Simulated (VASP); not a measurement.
Computed with PBE GGA with D4 dispersion, VASP's PBE PAW potentials (set 64) (plane waves; VASP).

The input files of a VASP run:

### POSCAR
```
ZrSe2
1.0
  1.8804247142  -3.2569913708   0.0000000000
  1.8804247142   3.2569913708   0.0000000000
  0.0000000000   0.0000000000   6.1427077694
Zr Se
1 2
Cart
  0.0000000000   0.0000000000   0.0000000000
  1.8804247142   1.0856659616   1.5902727362
  1.8804247142  -1.0856659616   4.5524350332
```

### INCAR
```
! general
SYSTEM  = ZrSe2
PREC    = Accurate
ENCUT   = 520
LREAL   = .FALSE.
LASPH   = .TRUE.   ! aspherical one-centre terms

! electronic loop
EDIFF   = 1E-7   ! SCF stop (eV)
NELM    = 100   ! most electronic steps
ALGO    = Normal   ! blocked Davidson
LMAXMIX = 4   ! l cut-off of mixed one-centre charges

! smearing
ISMEAR  = 0   ! Gaussian
SIGMA   = 0.05   ! width (eV)

! functional
GGA     = PE
IVDW    = 13   ! D4

! ions
IBRION  = 2   ! conjugate gradients
NSW     = 30   ! most ionic steps
ISIF    = 4
EDIFFG  = -0.01

! output
LWAVE   = .FALSE.
LCHARG  = .FALSE.
```

### KPOINTS
```
Automatic
0
Gamma
 7 7 4
```

POTCAR, in this order: Zr_sv Se (PBE.64 set). Program: vasp_std.

Task: Predict the energy per atom (σ→0), dispersion energy.

Result: 
```yaml
energy per atom (σ→0): -659.2 kJ/mol of atoms
dispersion_energy: -0.945 eV
```

File OSZICAR:
```
...
   1 F= -.20496576E+02 E0= -.20496575E+02  d E =-.204966E+02
       N       E                     dE             d eps       ncg     rms          rms(c)
DAV:   1    -0.195516923371E+02   -0.22319E-04   -0.10998E-03   912   0.242E-01    0.194E-02
DAV:   2    -0.195516901013E+02    0.22358E-05   -0.55978E-05  1128   0.428E-02    0.896E-03
DAV:   3    -0.195516890339E+02    0.10674E-05   -0.33178E-06  1216   0.117E-02    0.567E-03
DAV:   4    -0.195516885099E+02    0.52406E-06   -0.74368E-07  1176   0.636E-03    0.184E-03
DAV:   5    -0.195516884496E+02    0.60282E-07   -0.48778E-08   600   0.171E-03
   2 F= -.20496593E+02 E0= -.20496592E+02  d E =-.166318E-04
```

The compound is ZrSe2 in the 1T layered structure. This run relaxes it. Symmetry was kept, so distortions that lower it aren't found.
